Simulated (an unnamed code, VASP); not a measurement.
**ZnAg (Ag-Zn stack, (100) layers): VASP beside the unnamed code**

Aim: how closely do two programs agree when they are given the same cell, functional and k mesh? The cell is taken from a series of runs on this material, whose earlier steps may have relaxed, scaled, displaced or heated it; both programs get it as it stands.

Main program and level: unnamed code; plane waves, with VASP 6.6.1 beside it; PBEsol.

### 1. Set-up

The cell holds 2 atoms: 1 Ag and 1 Zn. Cell: a = 2.671 Å, b = 2.671 Å, c = 27.726 Å, α = 90.0°, β = 90.0°, γ = 90.0°. It derives from ZnAg. Vacuum lies along c.

As a file:

```
Ag Zn
1.0
     2.67127    0.00000    0.00000
     0.00000    2.67127    0.00000
     0.00000    0.00000   27.72580
Ag Zn
1 1
Cartesian
  0.0000 0.0000 5.4568
  1.3356 1.3356 7.5061
```

### 2. VASP: zone-centre phonons, PBEsol

Second derivatives magnify differences that forces hide, and they need a tight electronic threshold.

Lines of VASP's logs that name or quote its potential files are left out.

INCAR

```
SYSTEM = ZnAg
PREC = Accurate
ENCUT = 500
EDIFF = 1E-08
NELM = 120
ISMEAR = -1
SIGMA = 0.1
LREAL = .FALSE.
ALGO = Normal
GGA = PS
NBANDS = 17
LASPH = .TRUE.
LORBIT = 11
LWAVE = .FALSE.
LCHARG = .FALSE.
ISIF = 2
IBRION = 8
GGA_COMPAT = .FALSE.
NELMDL = -8
KPAR = 2
```

POSCAR

```
ZnAg
1.0
    2.6712684085      0.0000000000      0.0000000000
    0.0000000000      2.6712684085      0.0000000000
    0.0000000000      0.0000000000     27.7257976725
Ag Zn
1 1
Direct
    0.0000000000      0.0000000000      0.1968120886
    0.5000000000      0.5000000000      0.2707272101
```

KPOINTS

```
Automatic mesh
0
Gamma
20 20 1
0 0 0
```

PAW data sets: Ag and Zn (PBE family, release 64).

Launch:

```bash
$ mpirun -np 2 vasp_std
```

Numbers of over 12 decimals in the logs are rounded to 6 here.

Log:

```text
[banner, memory and clock lines left out]
running    2 mpi-ranks, on    1 nodes
 distrk:  each k-point on    1 cores,    2 groups
 distr:  one band on    1 cores,    1 groups

 POSCAR found type information on POSCAR AgZn
 POSCAR found :  2 types and       2 ions
|                                                                             |
|               ----> ADVICE to this user running VASP <----                  |
|                                                                             |
|     You enforced a specific xc type in the INCAR file but a different       |
|     [... a line on the potential file left out ...]
|     I HOPE YOU KNOW WHAT YOU ARE DOING!                                     |
|                                                                             |

 LDA part: xc-table for (Slater+PW92), standard interpolation
 POSCAR, INCAR and KPOINTS ok, starting setup
 FFT: planning ... GRIDC
 FFT: planning ... GRID_SOFT
 FFT: planning ... GRID
 WAVECAR not read
 entering main loop
       N       E                     dE             d eps       ncg     rms          rms(c)
DAV:   1     0.122103328102E+03    0.12210E+03   -0.89077E+03  2252   0.103E+03
DAV:   2     0.667603405500E+00   -0.12144E+03   -0.11793E+03  2686   0.234E+02
DAV:   3    -0.429745679748E+01   -0.49651E+01   -0.48750E+01  2579   0.627E+01
DAV:   4    -0.434101781458E+01   -0.43561E-01   -0.43547E-01  2834   0.545E+00
DAV:   5    -0.434173220913E+01   -0.71439E-03   -0.71436E-03  3101   0.553E-01
DAV:   6    -0.434174547201E+01   -0.13263E-04   -0.13263E-04  2817   0.588E-02
DAV:   7    -0.434174597618E+01   -0.50417E-06   -0.50403E-06  3163   0.858E-03
DAV:   8    -0.434174600373E+01   -0.27546E-07   -0.27499E-07  2500   0.140E-03    0.590E+00
DAV:   9    -0.396169276299E+01    0.38005E+00   -0.16258E+00  2343   0.175E+01    0.385E+00
DAV:  10    -0.394126159222E+01    0.20431E-01   -0.97267E-02  2453   0.225E+00    0.190E+00
DAV:  11    -0.393579678355E+01    0.54648E-02   -0.15605E-02  2476   0.117E+00    0.207E-01
DAV:  12    -0.393540364681E+01    0.39314E-03   -0.30023E-03  2967   0.109E+00    0.426E-02
DAV:  13    -0.393533441784E+01    0.69229E-04   -0.53680E-04  2744   0.345E-01    0.275E-02
DAV:  14    -0.393529558540E+01    0.38832E-04   -0.71143E-05  2668   0.557E-02    0.114E-02
[...]
DAV:  21    -0.393538879501E+01   -0.71897E-05   -0.24238E-07  2501   0.161E-03    0.218E-04
DAV:  22    -0.393539049959E+01   -0.17046E-05   -0.44462E-08  2054   0.989E-04    0.264E-04
DAV:  23    -0.393539345440E+01   -0.29548E-05   -0.10590E-07  1910   0.682E-04    0.132E-04
DAV:  24    -0.393539407207E+01   -0.61768E-06   -0.13998E-08  1950   0.547E-04    0.452E-05
DAV:  25    -0.393539444144E+01   -0.36937E-06   -0.10359E-08  1860   0.296E-04    0.198E-05
DAV:  26    -0.393539450204E+01   -0.60599E-07   -0.73023E-10  2073   0.123E-04    0.152E-05
DAV:  27    -0.393539453232E+01   -0.30279E-07   -0.45044E-10  1768   0.930E-05    0.433E-06
DAV:  28    -0.393539453853E+01   -0.62078E-08   -0.24461E-11  2026   0.601E-05
   1 F= -.39353945E+01 E0= -.39233170E+01  d E =-.241550E-01
 Linear response reoptimize wavefunctions to high precision
DAV:   1    -0.393539454043E+01   -0.19063E-08    0.46085E-12  1966   0.346E-05
DAV:   2    -0.393539454044E+01   -0.54570E-11    0.21136E-11  1768   0.100E-05
 Linear response DOF=           4
 Linear response progress:
  Degree of freedom:   1/  4
       N       E                     dE             d eps       ncg     rms          rms(c)
RMM:   1    -0.284966466306E+00   -0.28497E+00   -0.20605E-01  7469   0.319E+00
RMM:   2    -0.284398186051E+00    0.56828E-03   -0.33911E-03  6240   0.508E-01    0.774E-02
RMM:   3    -0.283899674524E+00    0.49851E-03   -0.22701E-04  6328   0.116E-01    0.425E-02
RMM:   4    -0.283519267795E+00    0.38041E-03   -0.30518E-04  6628   0.981E-02    0.870E-03
RMM:   5    -0.283507416606E+00    0.11851E-04   -0.72349E-06  6490   0.189E-02    0.430E-03
RMM:   6    -0.283441446101E+00    0.65971E-04   -0.31230E-07  6976   0.406E-03    0.623E-04
RMM:   7    -0.283433454113E+00    0.79920E-05   -0.27405E-08  6834   0.969E-04    0.231E-04
RMM:   8    -0.283430100709E+00    0.33534E-05   -0.65591E-09  6981   0.477E-04    0.574E-05
RMM:   9    -0.283429041578E+00    0.10591E-05   -0.10226E-09  7026   0.172E-04    0.157E-05
RMM:  10    -0.283429060817E+00   -0.19239E-07   -0.46143E-10  7244   0.610E-05    0.598E-06
RMM:  11    -0.283429098136E+00   -0.37319E-07   -0.29437E-10  7345   0.291E-05    0.201E-06
RMM:  12    -0.283429107915E+00   -0.97789E-08   -0.32552E-10  6778   0.178E-05    0.131E-06
 first order change of Fermi-energy  -0.50610E-03
 force on displaced ion       1 direction 1 :  -0.824   0.000  -0.001
 Linear response progress:
  Degree of freedom:   2/  4
       N       E                     dE             d eps       ncg     rms          rms(c)
RMM:   1    -0.345339744404E+00   -0.34534E+00   -0.22800E-01  4139   0.337E+00
RMM:   2    -0.343716094754E+00    0.16236E-02   -0.61482E-03  3411   0.669E-01    0.117E-01
RMM:   3    -0.343662323154E+00    0.53772E-04   -0.39190E-04  3743   0.158E-01    0.776E-02
RMM:   4    -0.343731853414E+00   -0.69530E-04   -0.14519E-04  3495   0.932E-02    0.269E-02
RMM:   5    -0.343823471041E+00   -0.91618E-04   -0.24880E-05  3915   0.394E-02    0.674E-03
RMM:   6    -0.343779232860E+00    0.44238E-04   -0.29651E-06  3663   0.137E-02    0.319E-03
RMM:   7    -0.343743954834E+00    0.35278E-04   -0.42993E-07  3774   0.526E-03    0.625E-04
RMM:   8    -0.343733189198E+00    0.10766E-04   -0.27510E-08  3860   0.138E-03    0.210E-04
RMM:   9    -0.343732486134E+00    0.70306E-06   -0.86414E-09  3661   0.591E-04    0.115E-04
RMM:  10    -0.343731115138E+00    0.13710E-05   -0.69994E-09  3894   0.365E-04    0.723E-05
RMM:  11    -0.343732367665E+00   -0.12525E-05   -0.43344E-09  4081   0.147E-04    0.373E-05
RMM:  12    -0.343733671663E+00   -0.13040E-05   -0.93858E-09  3852   0.163E-04    0.192E-05
RMM:  13    -0.343733788992E+00   -0.11733E-06   -0.77908E-10  4081   0.640E-05    0.970E-06
RMM:  14    -0.343733899919E+00   -0.11093E-06   -0.69010E-10  4076   0.421E-05    0.554E-06
RMM:  15    -0.343733875638E+00    0.24281E-07   -0.16928E-10  4071   0.286E-05    0.425E-06
RMM:  16    -0.343733879493E+00   -0.38550E-08    0.51915E-10  4112   0.254E-05    0.164E-06
 first order change of Fermi-energy   0.11822E+00
 force on displaced ion       1 direction 3 :   0.000   0.000  -2.241
 Linear response progress:
  Degree of freedom:   3/  4
       N       E                     dE             d eps       ncg     rms          rms(c)
RMM:   1    -0.202892381319E+00   -0.20289E+00   -0.16361E-02  6529   0.165E+00
RMM:   2    -0.203130796749E+00   -0.23842E-03   -0.45038E-04  6142   0.179E-01    0.395E-02
RMM:   3    -0.202804642698E+00    0.32615E-03   -0.22130E-05  6356   0.321E-02    0.229E-02
RMM:   4    -0.202428915163E+00    0.37573E-03   -0.25590E-05  6878   0.324E-02    0.260E-03
RMM:   5    -0.202443963952E+00   -0.15049E-04   -0.65202E-07  6945   0.481E-03    0.645E-04
RMM:   6    -0.202437573843E+00    0.63901E-05   -0.42996E-08  7255   0.114E-03    0.176E-04
RMM:   7    -0.202436415783E+00    0.11581E-05   -0.48731E-09  7044   0.365E-04    0.568E-05
RMM:   8    -0.202436025341E+00    0.39044E-06   -0.86570E-10  6994   0.158E-04    0.197E-05
RMM:   9    -0.202435947918E+00    0.77423E-07   -0.29069E-10  7625   0.599E-05    0.888E-06
RMM:  10    -0.202435959902E+00   -0.11984E-07   -0.11112E-10  7491   0.268E-05    0.270E-06
RMM:  11    -0.202435974274E+00   -0.14372E-07   -0.41778E-11  6821   0.133E-05    0.209E-06
RMM:  12    -0.202435983507E+00   -0.92333E-08   -0.52873E-10  6206   0.101E-05    0.328E-07
 first order change of Fermi-energy  -0.37817E-04
 force on displaced ion       2 direction 1 :  -0.970   0.000   0.002
 Linear response progress:
  Degree of freedom:   4/  4
       N       E                     dE             d eps       ncg     rms          rms(c)
RMM:   1    -0.231175365991E+00   -0.23118E+00   -0.10906E-02  3501   0.185E+00
RMM:   2    -0.231327584856E+00   -0.15222E-03   -0.10269E-03  3513   0.237E-01    0.900E-02
RMM:   3    -0.231232753183E+00    0.94832E-04   -0.90195E-05  3520   0.719E-02    0.610E-02
RMM:   4    -0.231129663874E+00    0.10309E-03   -0.15062E-05  4009   0.276E-02    0.104E-02
RMM:   5    -0.231116100855E+00    0.13563E-04   -0.57758E-06  3768   0.231E-02    0.294E-03
RMM:   6    -0.231115649275E+00    0.45158E-06   -0.39402E-07  4120   0.560E-03    0.125E-03
RMM:   7    -0.231115605056E+00    0.44219E-07   -0.85538E-08  3936   0.202E-03    0.293E-04
RMM:   8    -0.231115532025E+00    0.73031E-07   -0.88759E-09  4161   0.546E-04    0.161E-04
RMM:   9    -0.231115438313E+00    0.93712E-07   -0.52729E-09  4114   0.275E-04    0.726E-05
RMM:  10    -0.231115777240E+00   -0.33893E-06   -0.53943E-09  3747   0.209E-04    0.562E-05
RMM:  11    -0.231116796573E+00   -0.10193E-05   -0.10840E-08  3973   0.190E-04    0.285E-05
RMM:  12    -0.231116987675E+00   -0.19110E-06   -0.11177E-09  3878   0.848E-05    0.165E-05
RMM:  13    -0.231117043749E+00   -0.56075E-07   -0.24201E-09  4188   0.757E-05    0.110E-05
RMM:  14    -0.231116996583E+00    0.47166E-07   -0.17547E-10  4059   0.294E-05    0.551E-06
RMM:  15    -0.231116976739E+00    0.19844E-07   -0.22445E-10  4181   0.264E-05    0.294E-06
RMM:  16    -0.231117003519E+00   -0.26780E-07   -0.16456E-10  3894   0.213E-05    0.159E-06
RMM:  17    -0.231117001968E+00    0.15508E-08   -0.12658E-10  3738   0.166E-05    0.112E-06
 first order change of Fermi-energy  -0.11463E+00
 force on displaced ion       2 direction 3 :   0.000  -0.000  -2.186
 Linear response finished
```

Parts of OUTCAR (step 2):

```text
ion  position               nearest neighbor table
   1  0.000  0.000  0.197-   2 2.79   2 2.79   2 2.79   2 2.79
   2  0.500  0.500  0.271-   1 2.79   1 2.79   1 2.79   1 2.79

  LATTYP: Found a simple tetragonal cell.
 ALAT       =     2.6712684085
 C/A-ratio  =    10.3792631187

 Subroutine GETGRP returns: Found  8 space group operations
 (whereof  8 operations were pure point group operations)

The static configuration has the point symmetry C_4v.

 Found     66 irreducible k-points:

   k-points           NKPTS =     66   k-points in BZ     NKDIM =     66   number of bands    NBANDS=     17

   dimension x,y,z NGX =    20 NGY =   20 NGZ =  210
   dimension x,y,z NGXF=    40 NGYF=   40 NGZF=  420

   ENCUT  =  500.0 eV  36.75 Ry    6.06 a.u.   4.87  4.87 50.55*2*pi/ulx,y,z

   NELECT =      23.0000    total number of electrons

 k-points in reciprocal lattice and weights: Automatic mesh
   0.00000000  0.00000000  0.00000000       0.003
   0.05000000  0.00000000  0.00000000       0.010
   0.10000000  0.00000000  0.00000000       0.010
   0.15000000  0.00000000  0.00000000       0.010
   0.20000000  0.00000000  0.00000000       0.010
   0.25000000  0.00000000  0.00000000       0.010
   0.30000000  0.00000000  0.00000000       0.010
   0.35000000  0.00000000  0.00000000       0.010
   0.40000000  0.00000000  0.00000000       0.010
[...]
0.50000000  0.45000000  0.00000000       0.010
   0.50000000  0.50000000  0.00000000       0.003

 average (electrostatic) potential at core
       1 -81.8867       2 -42.0973

  Total        0.0734373      0.0734373     -0.0678365      0.0000000      0.0000000      0.0000000
  in kB        0.5947139      0.5947139     -0.5493576      0.0000000      0.0000000      0.0000000
  external PRESSURE =       0.2133567 kB  Pullay stress =       0.0000000 kB

  energy-cutoff  :      500.00
  volume of cell :      197.84
      direct lattice vectors                 reciprocal lattice vectors
     2.671268409  0.000000000  0.000000000     0.374353995  0.000000000  0.000000000
     0.000000000  2.671268409  0.000000000     0.000000000  0.374353995  0.000000000
     0.000000000  0.000000000 27.725797673     0.000000000  0.000000000  0.036067493

 POSITION                                       TOTAL-FORCE (eV/Angst)
 -----------------------------------------------------------------------------------
      0.00000      0.00000      5.45677        -0.000000     -0.000000      0.028773
      1.33563      1.33563      7.50613         0.000000      0.000000     -0.028773
 -----------------------------------------------------------------------------------
    total drift:                               -0.000000     -0.000000      0.001750

 Eigenvectors and eigenvalues of the dynamical matrix
 ----------------------------------------------------

   1 f  =    3.639653 THz    22.868615 2PiTHz  121.405760 cm-1    15.052389 meV
             X         Y         Z           dx          dy          dz
      0.000000  0.000000  5.456772     0.000000   -0.000000   -0.619097
      1.335634  1.335634  7.506128    -0.000000    0.000000    0.785314

   2 f  =    2.344984 THz    14.733969 2PiTHz   78.220244 cm-1     9.698070 meV
             X         Y         Z           dx          dy          dz
      0.000000  0.000000  5.456772    -0.583489    0.000000   -0.000000
      1.335634  1.335634  7.506128     0.812121    0.000000    0.000000

   3 f  =    2.344984 THz    14.733969 2PiTHz   78.220244 cm-1     9.698070 meV
             X         Y         Z           dx          dy          dz
      0.000000  0.000000  5.456772     0.000000   -0.583489   -0.000000
      1.335634  1.335634  7.506128     0.000000    0.812121   -0.000000

   4 f/i=    0.021994 THz     0.138194 2PiTHz    0.733651 cm-1     0.090961 meV
             X         Y         Z           dx          dy          dz
      0.000000  0.000000  5.456772    -0.000000   -0.000000    0.785314
      1.335634  1.335634  7.506128     0.000000   -0.000000    0.619097

   5 f/i=    0.090401 THz     0.568005 2PiTHz    3.015449 cm-1     0.373868 meV
             X         Y         Z           dx          dy          dz
      0.000000  0.000000  5.456772    -0.812121    0.000000   -0.000000
      1.335634  1.335634  7.506128    -0.583489    0.000000    0.000000

   6 f/i=    0.090401 THz     0.568005 2PiTHz    3.015449 cm-1     0.373868 meV
             X         Y         Z           dx          dy          dz
      0.000000  0.000000  5.456772    -0.000000   -0.812121   -0.000000
      1.335634  1.335634  7.506128    -0.000000   -0.583489   -0.000000

 ELASTIC MODULI CONTR FROM IONIC RELAXATION (kBar)
 Direction    XX          YY          ZZ          XY          YZ          ZX
 --------------------------------------------------------------------------------
 XX         -65.5122    -65.5122    -70.0313      0.0000     -0.0000     -0.0000
 YY         -65.5122    -65.5122    -70.0313      0.0000     -0.0000     -0.0000
 ZZ         -70.0313    -70.0313    -74.8621      0.0000     -0.0000     -0.0000
 XY           0.0000      0.0000      0.0000      0.0000      0.0000      0.0000
 YZ          -0.0000     -0.0000     -0.0000      0.0000    -15.7960      0.0000
 ZX          -0.0000     -0.0000     -0.0000      0.0000      0.0000    -24.7026
 --------------------------------------------------------------------------------
```

This run has no spin polarisation. Its electron count is odd, so without a moment it is a metal by construction.

[end of part 1 of 2]

[Lines on the potential files, build, host, timing and source positions are cut from VASP's logs without a mark.]

[Logs are printed without paths, hosts, clocks, repeated set-up lines and the standing remarks that a program may print on its own settings, such as how far it seeks lower states.]

[Hosts, paths, dates, database ids (printed as entryN), source tags and the programs' standing remarks are cut or masked in the printed files.]

[VASP runs that did not converge can be left out without a line of their own.]
